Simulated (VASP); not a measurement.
Wanted: the native input for a VASP 6.6.1 run.

```
Task                   : relaxation of cell and atoms
Functional             : PBE
Potentials or basis    : VASP PAW PBE potentials, release 64 (In_d, Bi_d, O)
Cutoff                 : 520 eV
k mesh                 : 6 × 6 × 6
Occupations            : gaussian, width 0.1 eV
Spin                   : no spin polarisation
Further INCAR settings : ALGO = Normal; EDIFF = 1e-06; IBRION = 2; EDIFFG = -0.01; NSW = 90; ISIF = 3
```

The structure of InBiO4 lies in POSCAR:

```
InBiO4
1.0
    4.9830325100      0.0000000000      0.0000000000
    0.0000000000      5.9800000000      0.0000000000
   -0.1499496500      0.0000000000      5.5224943700
In Bi O
2 2 8
Direct
    0.5000000000      0.6692307700      0.2500000000
    0.5000000000      0.3307692300      0.7500000000
    0.0000000000      0.8284280900      0.7500000000
    0.0000000000      0.1715719100      0.2500000000
    0.2691807700      0.6065217400      0.9179060800
    0.7308192300      0.6065217400      0.5820939200
    0.2269135800      0.8976588600      0.4285414500
    0.7730864200      0.8976588600      0.0714585500
    0.7308192300      0.3934782600      0.0820939200
    0.2691807700      0.3934782600      0.4179060800
    0.7730864200      0.1023411400      0.5714585500
    0.2269135800      0.1023411400      0.9285414500
```

The cell was built by a generator and needn't be a form met in nature.

The input as run:

INCAR

```
  PREC = Accurate
  ENCUT = 520
  EDIFF = 1E-6
  ISMEAR = 0
  SIGMA = 0.1
  LREAL = F
  LASPH = T
  NELM = 120
  ALGO = Normal
  ISIF = 3
  LWAVE = F
  LCHARG = F
  GGA = PE
  IBRION = 2
  NSW = 90
  EDIFFG = -0.01
  KPAR = 4
```

KPOINTS

```
regular mesh
0
Gamma
  6 6 6
```

Potentials or basis: VASP PAW PBE potentials, release 64 (In_d, Bi_d, O).

The run is started by

```sh
$ cat potpaw_PBE.64/In_d/POTCAR potpaw_PBE.64/Bi_d/POTCAR potpaw_PBE.64/O/POTCAR > POTCAR
$ mpirun -np 4 vasp_std > vasp.out
```

It gave:

| Item | Value |
| --- | --- |
| Relaxed volume | 13.67 Å³/atom |
| Relaxed cell | a = 5.008 Å, b = 5.979 Å, c = 5.481 Å, α = 90.00°, β = 91.70°, γ = 90.00° |
| Space group after relaxing (to 0.05 Å) | P2/c (No. 13) |
| Energy gained by relaxing | 0.8 meV/atom |
| Ionic steps | 16 |
| Pressure after relaxing | 0.0 GPa |
| Largest force after relaxing | 0.004 eV/Å |
| Band gap on the k mesh | none (metal or under the smearing width) |

Caveat: spin-orbit coupling is left out, which moves the levels of the heavy elements.

Run time: 14 min on 4 MPI ranks on Intel(R) Xeon(R) 6975P-C (Granite Rapids) (shared host), peak memory 0.73 GiB a rank.
